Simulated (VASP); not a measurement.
OSZICAR of a VASP run on SrS (rock salt):

**OSZICAR**
```
       N       E                     dE             d eps       ncg     rms          rms(c)
DAV:   1     0.714666477316E+02    0.71467E+02   -0.67569E+03    96   0.101E+03
DAV:   2    -0.588464056200E+01   -0.77351E+02   -0.68591E+02   116   0.193E+02
DAV:   3    -0.102929923308E+02   -0.44084E+01   -0.43724E+01   128   0.475E+01
DAV:   4    -0.104251878691E+02   -0.13220E+00   -0.13213E+00   140   0.827E+00
DAV:   5    -0.104269465776E+02   -0.17587E-02   -0.17587E-02   132   0.969E-01    0.160E+01
DAV:   6    -0.100081671319E+02    0.41878E+00   -0.98616E-01   108   0.514E+00    0.109E+01
DAV:   7    -0.100110290359E+02   -0.28619E-02   -0.37261E-01   128   0.369E+00    0.378E+00
DAV:   8    -0.100125245325E+02   -0.14955E-02   -0.50534E-02   112   0.139E+00    0.619E-01
DAV:   9    -0.100124861697E+02    0.38363E-04   -0.20731E-03   116   0.334E-01    0.201E-01
DAV:  10    -0.100130655733E+02   -0.57940E-03   -0.57289E-04   108   0.172E-01    0.358E-02
DAV:  11    -0.100131070242E+02   -0.41451E-04   -0.55813E-05   108   0.542E-02    0.186E-02
DAV:  12    -0.100131156936E+02   -0.86694E-05   -0.13162E-05   104   0.285E-02    0.164E-02
DAV:  13    -0.100131157736E+02   -0.80011E-07   -0.60291E-07    88   0.574E-03
   1 F= -.10013116E+02 E0= -.10013116E+02  d E =-.998774E-20
```

Task: Which electronic solver shows in the log?

Result: It is blocked Davidson (ALGO = Normal, or the opening steps of other solvers). The INCAR had ALGO = Normal.

Task: Can the final energy be trusted as converged?

Result: Only as far as self-consistency goes. The electronic loop met its threshold, but the k-mesh is coarse (KSPACING = 0.8), and this log can't show whether the energy is converged with k-points. It stopped with EDIFF = 1E-6, NELM = 100 (PBE GGA, plane waves, VASP's PBE PAW potentials (set 64)).

The compound is SrS in the rock salt structure. The cell was not relaxed at this level. The run is one of a series of settings (KGAMMA = .FALSE., KSPACING = 0.8, KPOINTS file removed against the base run), some of them coarse on purpose.
